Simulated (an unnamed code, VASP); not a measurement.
# Si81C121 (amorphous Si0.4C0.6) in two plane-wave programs

Aim: how closely do two programs agree when they are given the same cell, functional and k mesh? The cell is taken from a series of runs on this material, whose earlier steps may have relaxed, scaled, displaced or heated it; both programs get it as it stands.

Main program and level: unnamed code; plane waves, with VASP 6.6.1 beside it; RPBE.

### Step 1. The structure

The cell holds 202 atoms: 81 Si and 121 C. Its edges and angles: a = 12.910 Å, b = 12.910 Å, c = 12.910 Å, α = 90.0°, β = 90.0°, γ = 90.0°. As first built, before any earlier steps moved the atoms or strained the cell (in the runner's words): 202 atoms (81 Si, 121 C) placed at random at 2.88 g/cm^3, melted at 4500 K for 10 ps at fixed volume with the Erhart-Albe potential (Erhart and Albe, Phys. Rev. B 71, 035211 (2005)). Quenched from 4500 K to 700 K at 100 K/ps and fixed volume, held 5 ps, then minimised at fixed cell.

### Step 2. The unnamed code: single point, RPBE

The unnamed code runs on its default PAW (the set named soft_2) files.

With cell and atoms fixed, the geometry can't cause a difference; cores, projectors, grids and the points listed under the comparison can.

File input.yaml:

```yaml
crystal:
  lattice:
    - [12.9103, 0.0, 0.0]
    - [0.0, 12.9103, 0.0]
    - [0.0, 0.0, 12.9103]
  atoms:
    - { symbol: Si, position: [0.20006, 0.23198, 0.22021] }
    - { symbol: Si, position: [0.92919, 0.87538, 0.18492] }
    - { symbol: Si, position: [0.60734, 0.51675, 0.28989] }
    - { symbol: Si, position: [0.58834, 0.83175, 0.91888] }
    - { symbol: Si, position: [0.30576, 0.21157, 0.9869] }
    - { symbol: Si, position: [0.5668, 0.56344, 0.96047] }
    - { symbol: Si, position: [0.03474, 0.47972, 0.62998] }
    - { symbol: Si, position: [0.38915, 0.81564, 0.05268] }
    - { symbol: Si, position: [0.53731, 0.73855, 0.37155] }
    - { symbol: Si, position: [0.60251, 0.87468, 0.60118] }
    - { symbol: Si, position: [0.39132, 0.8734, 0.23325] }
    - { symbol: Si, position: [0.34064, 0.0356, 0.28225] }
    - { symbol: Si, position: [0.0826, 0.72728, 0.01656] }
    - { symbol: Si, position: [0.85273, 0.24678, 0.84477] }
    - { symbol: Si, position: [0.03856, 0.25757, 0.05826] }
    - { symbol: Si, position: [0.6888, 0.08518, 0.6235] }
    - { symbol: Si, position: [0.45472, 0.03905, 0.01939] }
    - { symbol: Si, position: [0.86066, 0.18227, 0.50715] }
    - { symbol: Si, position: [0.40452, 0.79176, 0.48973] }
    - { symbol: Si, position: [0.74373, 0.57712, 0.93785] }
    - { symbol: Si, position: [0.40721, 0.42745, 0.17786] }
    - { symbol: Si, position: [0.45396, 0.43965, 0.4414] }
    - { symbol: Si, position: [0.66887, 0.37895, 0.07934] }
    - { symbol: Si, position: [0.18299, 0.59099, 0.84521] }
    - { symbol: Si, position: [0.94138, 0.69555, 0.60506] }
    - { symbol: Si, position: [0.49206, 0.0461, 0.73446] }
    - { symbol: Si, position: [0.1684, 0.71384, 0.61901] }
    - { symbol: Si, position: [0.4554, 0.41588, 0.95177] }
    - { symbol: Si, position: [0.12208, 0.49593, 0.38194] }
    - { symbol: Si, position: [0.01191, 0.66184, 0.17868] }
[... 166 atom lines left out ...]
    - { symbol: C, position: [0.12326, 0.85065, 0.2721] }
    - { symbol: C, position: [0.12188, 0.94306, 0.63972] }
    - { symbol: C, position: [0.78456, 0.15837, 0.05124] }
    - { symbol: C, position: [0.26971, 0.25512, 0.70894] }
    - { symbol: C, position: [0.63234, 0.23448, 0.77889] }
    - { symbol: C, position: [0.38801, 0.36721, 0.54432] }
kpoints:
  mp_grid: { grid: [1, 1, 1] }
hamiltonian:
  xc: rpbe
scf:
  occupations: { method: gaussian, width: 0.025 }
output:
  forces: true
  stress: true
  populations: true
  dos:
    method: { smearing: { sigma: 0.1 } }
    de: 0.1
    projected: { site_lists: { C: [C], Si: [Si] } }
  eigenvalues: true
```

Launch:

```
$ dft run input.yaml --threads 4 --pin off --max-ram 8192MiB --backend cpu --events-out ev --progress --plain --runs-dir out
```

Numbers of over 12 decimals in the logs are rounded to 6 here.

Output:

```text
Engine: dft, aarch64-unknown-linux-gnu
Pseudopotentials: kind: paw
Pseudopotential: Si, paw, valence charge 4, recommended cutoff 420 eV (normal), Si.paw
Pseudopotential: C, paw, valence charge 4, recommended cutoff 420 eV (normal), C.paw
Functional definition: RPBE
  parameter kappa = 0.804
  parameter beta = 0.066725
  exchange = rpbe_x(kappa = kappa, mu = beta*pi^2/3)
  correlation = pbe_c(beta = beta)
Crystal: 202 atoms, lattice volume = 2151.835 Å³
Basis set: ecut = 420 eV, 42115 PW (Γ), exchange–correlation on 180×180×180 points (8 copies of the dense FFT grid, shifted against one another)
Bands: 606, of which v1, the nominal top of the filled ones, is band 404 counted from 1 (403 counted from 0)
Symmetry: 1 space group operations
Space group: P1 (ITA 1), of the structure as read, at distance tolerance 1.3e-4 Å
k-points: 1
Non-local potential: Si, projectors of the file, l = 0: 2, l = 1: 2, l = 2: 2
Non-local potential: C, projectors of the file, l = 0: 2, l = 1: 2, l = 2: 1
PAW form: soft (Blöchl's): semilocal exchange-correlation on the pseudo side does not see the compensation charge
PAW frozen core: Si, regenerated for the run's functional, and the local potential with it (the file was generated under x = pbe(κ = 0.804, μ = 0.219515), c = pbe(β = 0.066725))
PAW frozen core: C, regenerated for the run's functional, and the local potential with it (the file was generated under x = pbe(κ = 0.804, μ = 0.219515), c = pbe(β = 0.066725))
PAW one-centre angular grid: Si, 110 points (default); XC on 64 Gauss nodes
PAW one-centre angular grid: C, 110 points (default); XC on 64 Gauss nodes
Initial density: superposition of atomic densities (neutral atoms: chi_scale 0, normalization atom), corrected by the library's trained network
Initial wavefunctions: pseudopotential atomic-orbital guess
Functional: x = rpbe, c = pbe(β = 0.066725)
SCF iter   1: F=—  HF=-82121.278871 eV  |F-HF|=—  |Δ(HF+E_count)|=         —  Δρ=1.02e-2  dr2=5.41e0  ethr=1.77e-3  ⟨swp⟩=6.0  Hψ=2546  notcnv=0  defer=167
preconditioner: auto → Kerker (q_TF=auto, 2.317 Å⁻¹)  [metal: Δε(μ)=0.006 eV  Ē_g=11.185 eV  σ=0.025 eV  W_gap=0.15  n_scr=460 (ndim 8)  ℏωp=22.8 eV  f_vac=0.000  D(μ)=97.99/eV (n_scr^D=846)]
SCF iter   2: F=—  HF=-82120.895536 eV  |F-HF|=—  |Δ(HF+E_count)|=   3.83e-1  Δρ=5.49e-3  dr2=1.85e0  ethr=6.69e-4  ⟨swp⟩=1.0  Hψ=697  notcnv=0  defer=169
SCF iter   3: F=—  HF=-82120.703384 eV  |F-HF|=—  |Δ(HF+E_count)|=   1.92e-1  Δρ=1.24e-3  dr2=9.91e-2  ethr=2.29e-4  ⟨swp⟩=3.0  Hψ=715  notcnv=0  defer=171
SCF iter   4: F=—  HF=-82120.696241 eV  |F-HF|=—  |Δ(HF+E_count)|=   7.14e-3  Δρ=4.54e-4  dr2=2.47e-2  ethr=1.23e-5  ⟨swp⟩=3.0  Hψ=854  notcnv=0  defer=187
SCF iter   5: F=—  HF=-82120.695413 eV  |F-HF|=—  |Δ(HF+E_count)|=   8.28e-4  Δρ=1.79e-4  dr2=3.32e-3  ethr=3.06e-6  ⟨swp⟩=2.0  Hψ=434  notcnv=0  defer=187
SCF iter   6: F=—  HF=-82120.695570 eV  |F-HF|=—  |Δ(HF+E_count)|=   1.57e-4  Δρ=8.43e-5  dr2=5.42e-4  ethr=4.11e-7  ⟨swp⟩=3.0  Hψ=920  notcnv=0  defer=187
SCF iter   7: F=—  HF=-82120.695609 eV  |F-HF|=—  |Δ(HF+E_count)|=   3.94e-5  Δρ=3.21e-5  dr2=6.43e-5  ethr=6.70e-8  ⟨swp⟩=2.0  Hψ=487  notcnv=0  defer=187
SCF iter   8: F=—  HF=-82120.695105 eV  |F-HF|=—  |Δ(HF+E_count)|=   5.04e-4  Δρ=1.29e-5  dr2=1.18e-5  ethr=7.96e-9  ⟨swp⟩=2.0  Hψ=887  notcnv=0  defer=187
SCF iter   9: F=—  HF=-82120.695108 eV  |F-HF|=—  |Δ(HF+E_count)|=   3.23e-6  Δρ=4.67e-6  dr2=1.52e-6  ethr=1.47e-9  ⟨swp⟩=2.0  Hψ=701  notcnv=0  defer=187
SCF iter  10: F=—  HF=-82120.695109 eV  |F-HF|=—  |Δ(HF+E_count)|=   5.26e-7  Δρ=1.99e-6  dr2=2.36e-7  ethr=1.88e-10  ⟨swp⟩=2.0  Hψ=824  notcnv=0  defer=187
SCF iter  11: F=-82120.695109 eV  HF=-82120.695109 eV  |F-HF|=2.40e-8  |Δ(HF+E_count)|=   5.73e-8  Δρ=8.17e-7  dr2=5.23e-8  ethr=1.24e-11  ⟨swp⟩=15.0  Hψ=3422  notcnv=0
SCF 1 converged in 11 iterations: F = -82120.695109 eV  dr2 = 5.23e-8
  greatest PAW one-centre occupation: 0.685 electrons in one spin orbital (limit 2), on the C atom at site 134 (counted from 0), in its partial waves of l = 0
SCF converged after 11 iterations
Free energy (F): -82120.695109 eV
Harris-Foulkes:  -82120.695109 eV  (|F-HF|=2.40e-8)
Internal energy: -82120.660028 eV  (E = F + TS)
E sigma→0 (E₀):  -82120.677568 eV
Entropy (-TS):   -0.035081 eV (-0.174 meV/atom)
Fermi energy:    9.509637 eV
--- Per-component energies (eV) ---
  E_band       = 1704.912619
  E_kinetic    = 14303.852565
  E_local      = -18471.489270  (includes V_loc(G=0)·N_el)
  E_nonlocal   = 5233.036080
  E_hartree    = 6308.409068
  E_xc         = -10370.145285
  E_vxc        = -11082.756947  (∫ρ·V_xc dr)
  E_paw        = -53886.816365  (= ΣΔE_a)
  E_vpaw       = -894.547823  (= ΣTr[D̂ρ^β])
  E_aug_tail   = 0.001302  (compensation charges beyond the density's cutoff)
  E_ewald      = -25233.772942
  E_core_change = -3.735182  (= ΣΔE_core)
[...]
--- Löwdin populations: 202 sites ---
  site symbol       q [e]
     0     Si      3.6978
     1     Si      3.2125
     2     Si      3.0953
     3     Si      3.5747
     4     Si      3.4729
     5     Si      3.4754
     6     Si      3.0622
     7     Si      3.2248
     8     Si      3.4397
     9     Si      3.3671
    10     Si      3.6218
    11     Si      3.5446
    12     Si      3.1896
    13     Si      3.4662
    14     Si      3.7661
    15     Si      3.1071
    16     Si      3.1490
    17     Si      3.2351
    18     Si      3.4985
    19     Si      3.4466
    20     Si      3.2480
    21     Si      3.1598
    22     Si      3.4627
    23     Si      3.1307
[...]
194      C      4.3424
   195      C      4.5758
   196      C      4.1566
   197      C      4.2787
   198      C      4.2308
   199      C      4.1596
   200      C      4.2447
   201      C      4.6352
  spilling = 0.010254 (of n_electrons = 808.000000)
```

The job ended after 60 s (4 threads of Arm Neoverse V2, shared host; peak memory 3.3 GiB).

In the SCF lines HF is the Harris–Foulkes energy and dr2 the Hartree energy of the density residual, in eV; the loop may stop once dr2 is under the threshold and the program's other checks hold. Hψ counts applications of the Hamiltonian.

### Step 3. VASP: single point, RPBE

The same cell, functional, mesh and smearing now go to VASP, with its own data sets.

Lines of VASP's logs that name or quote its potential files are left out.

File INCAR:

```
SYSTEM = Si81C121
PREC = Accurate
ENCUT = 600
EDIFF = 1E-06
NELM = 120
ISMEAR = 0
SIGMA = 0.025
LREAL = Auto
ALGO = Normal
GGA = RP
NBANDS = 545
LORBIT = 11
LWAVE = .FALSE.
LCHARG = .FALSE.
ISIF = 2
LASPH = .TRUE.
GGA_COMPAT = .FALSE.
```

File POSCAR:

```
Si81C121
1.0
   12.9103000000      0.0000000000      0.0000000000
    0.0000000000     12.9103000000      0.0000000000
    0.0000000000      0.0000000000     12.9103000000
Si C
81 121
Direct
    0.2000600000      0.2319800000      0.2202100000
    0.9291900000      0.8753800000      0.1849200000
    0.6073400000      0.5167500000      0.2898900000
    0.5883400000      0.8317500000      0.9188800000
    0.3057600000      0.2115700000      0.9869000000
    0.5668000000      0.5634400000      0.9604700000
    0.0347400000      0.4797200000      0.6299800000
    0.3891500000      0.8156400000      0.0526800000
    0.5373100000      0.7385500000      0.3715500000
    0.6025100000      0.8746800000      0.6011800000
    0.3913200000      0.8734000000      0.2332500000
    0.3406400000      0.0356000000      0.2822500000
    0.0826000000      0.7272800000      0.0165600000
    0.8527300000      0.2467800000      0.8447700000
    0.0385600000      0.2575700000      0.0582600000
    0.6888000000      0.0851800000      0.6235000000
    0.4547200000      0.0390500000      0.0193900000
    0.8606600000      0.1822700000      0.5071500000
    0.4045200000      0.7917600000      0.4897300000
    0.7437300000      0.5771200000      0.9378500000
    0.4072100000      0.4274500000      0.1778600000
    0.4539600000      0.4396500000      0.4414000000
    0.6688700000      0.3789500000      0.0793400000
    0.1829900000      0.5909900000      0.8452100000
    0.9413800000      0.6955500000      0.6050600000
    0.4920600000      0.0461000000      0.7344600000
    0.1684000000      0.7138400000      0.6190100000
    0.4554000000      0.4158800000      0.9517700000
    0.1220800000      0.4959300000      0.3819400000
    0.0119100000      0.6618400000      0.1786800000
[... 166 atom lines left out ...]
    0.1232600000      0.8506500000      0.2721000000
    0.1218800000      0.9430600000      0.6397200000
    0.7845600000      0.1583700000      0.0512400000
    0.2697100000      0.2551200000      0.7089400000
    0.6323400000      0.2344800000      0.7788900000
    0.3880100000      0.3672100000      0.5443200000
```

File KPOINTS:

```
Automatic mesh
0
Gamma
1 1 1
0 0 0
```

PAW data sets: Si and C (PBE family, release 64).

Launch:

```
$ export OMP_NUM_THREADS=3
$ mpirun -np 1 vasp_gam
```

Output:

```text
[banner, memory and clock lines left out]
running    1 mpi-ranks, on    1 nodes
[...]
Offloading initialized ...    1 GPUs detected
[...]
|                                                                             |
|               ----> ADVICE to this user running VASP <----                  |
|                                                                             |
|     You enforced a specific xc type in the INCAR file but a different       |
|     [... a line on the potential file left out ...]
|     I HOPE YOU KNOW WHAT YOU ARE DOING!                                     |
|                                                                             |

 LDA part: xc-table for (Slater+PW92), standard interpolation
 POSCAR, INCAR and KPOINTS ok, starting setup
[...]
entering main loop
       N       E                     dE             d eps       ncg     rms          rms(c)
DAV:   1     0.544095613982E+04    0.54410E+04   -0.46332E+05  1090   0.160E+03
DAV:   2    -0.785973909723E+03   -0.62269E+04   -0.58532E+04  1355   0.305E+02
DAV:   3    -0.142916643004E+04   -0.64319E+03   -0.62024E+03  1340   0.908E+01
DAV:   4    -0.145128915774E+04   -0.22123E+02   -0.21821E+02  1300   0.180E+01
[...]
DAV:  22    -0.133339494612E+04   -0.25650E-05   -0.11726E-05  1228   0.412E-03    0.538E-03
DAV:  23    -0.133339494759E+04   -0.14736E-05   -0.37158E-06   916   0.255E-03    0.271E-03
DAV:  24    -0.133339494828E+04   -0.68464E-06   -0.11323E-06   724   0.150E-03
   1 F= -.13333949E+04 E0= -.13333775E+04  d E =-.349941E-01
```

From OUTCAR (step 3):

```text
  FREE ENERGIE OF THE ION-ELECTRON SYSTEM (eV)
  ---------------------------------------------------
  free  energy   TOTEN  =     -1333.3949482756 eV

  energy  without entropy=    -1333.3599541573  energy(sigma->0) =    -1333.37745122

[... 1 further part left out ...]
```

The run ends at a pressure of 7.11 GPa, with forces up to 3.5 eV/Å.

### Step 4. Side by side

Known differences besides the potentials themselves: the cutoff is 420 eV in the unnamed code and 600 eV in VASP (PREC = Accurate, projectors in real space); the unnamed code makes its cores anew for this functional, VASP keeps those of its PBE data sets. Total energies have different zeros and are not compared.

Compared:

```
      quantity  unnamed  VASP  difference
pressure (GPa)    7.49  7.11       +0.38
```

Forces on 9 of the 202 atoms, those with the largest forces and the largest differences (eV/Å; atoms numbered as in POSCAR):

| atom | unnamed code x, y, z | VASP x, y, z |
| --- | --- | --- |
| C83 | 1.012, -1.851, 2.269 | 0.981, -1.796, 2.239 |
| C89 | 1.973, 2.683, 0.185 | 1.927, 2.689, 0.182 |
| C93 | -1.126, 1.080, -0.150 | -1.130, 1.084, -0.224 |
| C129 | 2.070, -2.788, 0.462 | 2.075, -2.799, 0.453 |
| C148 | 0.880, -3.264, 0.887 | 0.826, -3.294, 0.873 |
| C154 | -1.550, 2.252, -0.962 | -1.553, 2.192, -0.950 |
| C162 | 1.534, -2.597, 0.081 | 1.528, -2.585, 0.081 |
| C188 | -1.816, -1.146, -0.909 | -1.798, -1.084, -0.883 |
| C189 | -0.770, 1.171, 2.510 | -0.784, 1.179, 2.521 |

The forces differ by 22 meV/Å r.m.s., which is 2.5 % of the r.m.s. force of 0.847 eV/Å (both taken over all components).

### Step 5. Summary of results

```json
{
  "r.m.s. force difference (single point, RPBE)": "2.5 % of the r.m.s. force"
}
```

In words: The r.m.s. force difference is 2.5 % of the r.m.s. force (single point, RPBE), within the 3 % picked in this series as the mark of a large difference. How closely two codes agree says nothing of how well the functional describes the real material.

[Lines on the potential files, build, host, timing and source positions are cut from VASP's logs without a mark.]

[Logs are printed without paths, hosts, clocks, repeated set-up lines and the standing remarks that a program may print on its own settings, such as how far it seeks lower states.]

[Hosts, paths, dates, database ids (printed as entryN), source tags and the programs' standing remarks are cut or masked in the printed files.]

[VASP runs that did not converge can be left out without a line of their own.]
